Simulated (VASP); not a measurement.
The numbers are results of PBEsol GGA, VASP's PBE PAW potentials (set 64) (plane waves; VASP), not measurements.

A VASP calculation is set up with these files.

**POSCAR**
```
FeBiO3
3.8059910
  1.0000000301   0.0000000000   0.0000000000
  0.0000000000   1.0000000301   0.0000000000
  0.0000000000   0.0000000000   1.0000000301
Bi Fe O
1 1 3
Direct
  0.0000000000   0.0000000000   0.0000000000
  0.5000000000   0.5000000000   0.5000000000
  0.0000000000   0.5000000000   0.5000000000
  0.5000000000   0.5000000000   0.0000000000
  0.5000000000   0.0000000000   0.5000000000
```

**KPOINTS**
```
k-points along high-symmetry lines
15
Line-mode
Reciprocal
  0.000000   0.000000   0.000000 ! GAMMA
  0.000000   0.500000   0.000000 ! X

  0.000000   0.500000   0.000000 ! X
  0.500000   0.500000   0.000000 ! M

  0.500000   0.500000   0.000000 ! M
  0.000000   0.000000   0.000000 ! GAMMA

  0.000000   0.000000   0.000000 ! GAMMA
  0.500000   0.500000   0.500000 ! R

  0.500000   0.500000   0.500000 ! R
  0.000000   0.500000   0.000000 ! X

  0.500000   0.500000   0.500000 ! R
  0.500000   0.500000   0.000000 ! M
```

INCAR:
```
ALGO  =  Normal
EDIFF  =  1E-7
ENCUT  =  520
GGA  =  PS
ICHARG  =  11
ISMEAR  =  0
ISPIN  =  2
LASPH  =  .TRUE.
LCHARG  =  .FALSE.
LMAXMIX  =  4
LORBIT  =  11
LREAL  =  .FALSE.
LWAVE  =  .FALSE.
MAGMOM  =  0.0 2.6 3*0.1
NELM  =  100
PREC  =  Accurate
SIGMA  =  0.05
SYSTEM  =  FeBiO3
```

POTCAR, in this order: Bi_d Fe O (PBE.64 set). Program: vasp_std. Read from the step before: CHGCAR.

Output

### OUTCAR
```
 ion  position               nearest neighbor table
   1  0.000  0.000  0.000-   3 2.69   4 2.69   5 2.69   3 2.69   5 2.69   3 2.69   4 2.69   3 2.69
                             4 2.69   5 2.69   5 2.69   4 2.69   2 3.30   2 3.30   2 3.30   2 3.30
   2  0.500  0.500  0.500-   3 1.90   4 1.90   5 1.90   4 1.90   5 1.90   3 1.90   1 3.30   1 3.30
                             1 3.30   1 3.30   1 3.30   1 3.30   1 3.30   1 3.30
   3  0.000  0.500  0.500-   2 1.90   2 1.90   1 2.69   1 2.69   1 2.69   1 2.69
   4  0.500  0.500  0.000-   2 1.90   2 1.90   1 2.69   1 2.69   1 2.69   1 2.69
   5  0.500  0.000  0.500-   2 1.90   2 1.90   1 2.69   1 2.69   1 2.69   1 2.69
  LATTYP: Found a simple cubic cell.
 ALAT       =     3.8059911145
 Subroutine PRICEL returns:
 Original cell was already a primitive cell.
 Subroutine GETGRP returns: Found 48 space group operations
The static configuration has the point symmetry O_h .
The dynamic configuration has the point symmetry O_h .
The overall configuration has the point symmetry O_h .
 Subroutine INISYM returns: Found 48 space group operations
   k-points           NKPTS =     90   k-points in BZ     NKDIM =     90   number of bands    NBANDS=     25
   number of dos      NEDOS =    301   number of ions     NIONS =      5
   total plane-waves  NPLWV =  21952
   dimension x,y,z NGX =    28 NGY =   28 NGZ =   28
   dimension x,y,z NGXF=    56 NGYF=   56 NGZF=   56
   ions per type =               1   1   3
   PREC   = accura    normal or accurate (medium, high low for compatibility)
   ISTART =      0    job   : 0-new  1-cont  2-samecut
   ICHARG =     11    charge: 1-file 2-atom 10-const
   ISPIN  =      2    spin polarized calculation?
   LNONCOLLINEAR =      F non collinear calculations
   LSORBIT =      F    spin-orbit coupling
   INIWAV =      1    electr: 0-lowe 1-rand  2-diag
   ENCUT  =  520.0 eV  38.22 Ry    6.18 a.u.   7.08  7.08  7.08*2*pi/ulx,y,z
   NELM   =    100;   NELMIN=  2; NELMDL= -5     # of ELM steps
   EDIFF  = 0.1E-06   stopping-criterion for ELM
   LREAL  =      F    real-space projection
   NLSPLINE    = F    spline interpolate recip. space projectors
   LMAXMIX     =    4 max onsite mixed and CHGCAR
   VOSKOWN=      0    Vosko Wilk Nusair interpolation
   EDIFFG = 0.1E-05   stopping-criterion for IOM
   NSW    =      0    number of steps for IOM
   NBLOCK =      1;   KBLOCK =      1    inner block; outer block
...
```

File OSZICAR:
```
       N       E                     dE             d eps       ncg     rms          rms(c)
DAV:   1     0.433931391109E+03    0.43393E+03   -0.20993E+04  9008   0.208E+03
DAV:   2     0.157678440819E+02   -0.41816E+03   -0.40865E+03 10188   0.521E+02
DAV:   3    -0.324857398459E+02   -0.48254E+02   -0.46075E+02 10230   0.180E+02
DAV:   4    -0.352037529055E+02   -0.27180E+01   -0.26898E+01 10814   0.414E+01
DAV:   5    -0.353036821585E+02   -0.99929E-01   -0.99813E-01 12367   0.739E+00
DAV:   6    -0.353060100962E+02   -0.23279E-02   -0.23273E-02 11750   0.972E-01
DAV:   7    -0.353060633538E+02   -0.53258E-04   -0.53254E-04 12811   0.131E-01
DAV:   8    -0.353060640145E+02   -0.66069E-06   -0.66128E-06 12067   0.148E-02
DAV:   9    -0.353060640321E+02   -0.17622E-07   -0.16697E-07  8593   0.207E-03
   1 F= -.35306064E+02 E0= -.35305383E+02  d E =-.136159E-02  mag=     2.7799
```

File OUTCAR:
```



 magnetization (x)

# of ion       s       p       d       tot
------------------------------------------
    1        0.002   0.028   0.000   0.031
    2        0.013   0.014   2.656   2.682
    3        0.011   0.047   0.000   0.058
    4        0.011   0.047   0.000   0.058
    5        0.011   0.047   0.000   0.058
--------------------------------------------------
tot          0.048   0.183   2.656   2.887
```
(Selected blocks of OUTCAR.)

File OUTCAR:
```
 val. band max:        8.3038916172   @ k =   0.1786   0.1786   0.1786

 cond. band min:       8.3455695727   @ k =   0.0000   0.2857   0.0000



 spin component 1

 k-point     1 :       0.0000    0.0000    0.0000
  band No.  band energies     occupation
      1     -15.8109      1.00000
      2     -15.8109      1.00000
      3     -15.7111      1.00000
      4     -15.7111      1.00000
      5     -15.7111      1.00000
      6     -12.3424      1.00000
      7     -10.0394      1.00000
      8     -10.0394      1.00000
      9      -2.0163      1.00000
     10       1.4528      1.00000
     11       1.4528      1.00000
     12       1.4528      1.00000
     13       4.9076      1.00000
     14       4.9076      1.00000
     15       4.9076      1.00000
     16       5.1707      1.00000
     17       5.1707      1.00000
     18       5.1707      1.00000
     19       5.3803      1.00000
     20       5.3803      1.00000
     21       5.3803      1.00000
     22       6.5368      1.00000
     23       6.5368      1.00000
     24      12.8938      0.00000
     25      12.8938      0.00000

 k-point     2 :       0.0000    0.0357    0.0000
  band No.  band energies     occupation
      1     -15.8106      1.00000
      2     -15.8100      1.00000
      3     -15.7114      1.00000
      4     -15.7114      1.00000
      5     -15.7111      1.00000
      6     -12.3348      1.00000
      7     -10.0424      1.00000
      8     -10.0394      1.00000
      9      -2.0393      1.00000
     10       1.4598      1.00000
     11       1.4598      1.00000
     12       1.4729      1.00000
     13       4.8260      1.00000
     14       4.8260      1.00000
     15       4.9022      1.00000
     16       5.1707      1.00000
     17       5.1956      1.00000
     18       5.1956      1.00000
     19       5.2971      1.00000
     20       5.4381      1.00000
     21       5.4381      1.00000
     22       6.5368      1.00000
...
```

The density is held fixed in this step, so its total energy and stress have no physical meaning. The moments were started parallel, and other spin orders were not tried in this run. Unless said otherwise, spin-orbit coupling is left out, though it shifts the bands of the heavy elements here.

The structure was generated: FeBiO3 was put into the cubic-perovskite type (Pm-3m), which need not be its known phase. It was relaxed first.
